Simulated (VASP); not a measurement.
The cell holds one WS₂ (2H layered) monolayer, with vacuum along c. Ionisation potential and electron affinity count from the cell's own band edges, surface states included.

Given:

```
WS2
1.0
    3.14615     0.00000     0.00000
   -1.57308     2.72465     0.00000
    0.00000     0.00000    19.66196
W S
1 2
Cartesian
  1.57308   0.90821   9.83098
  0.00000   1.81643  11.39820
  0.00000   1.81643   8.26376
```

These are PBEsol GGA, VASP's PBE PAW potentials (set 64) (plane waves; VASP) values and carry that method's errors. Numerical set-up: 400 eV cut-off, 12×12×1 Γ-centred mesh, Gaussian smearing of 0.050 eV, potentials W_sv S.

Unless said otherwise, spin-orbit coupling is left out, though it shifts the bands of the heavy elements here.

Q: Predict its energy to cut it from the bulk, per area, ionisation potential, electron affinity, band gap (on the k-mesh).

A: 
| Property | Result |
|---|---|
| energy to cut it from the bulk, per area | 3.3 meV/Å² |
| ionisation potential | 5.71 eV |
| electron affinity | 3.77 eV |
| band gap (on the k-mesh) | 1.94 eV |

The cell is a sheet with vacuum, built from WS2 (2H layered). PBEsol has no van der Waals (dispersion) term, so it binds the layers far too weakly, and the energy to cut one from the bulk comes out much too low.
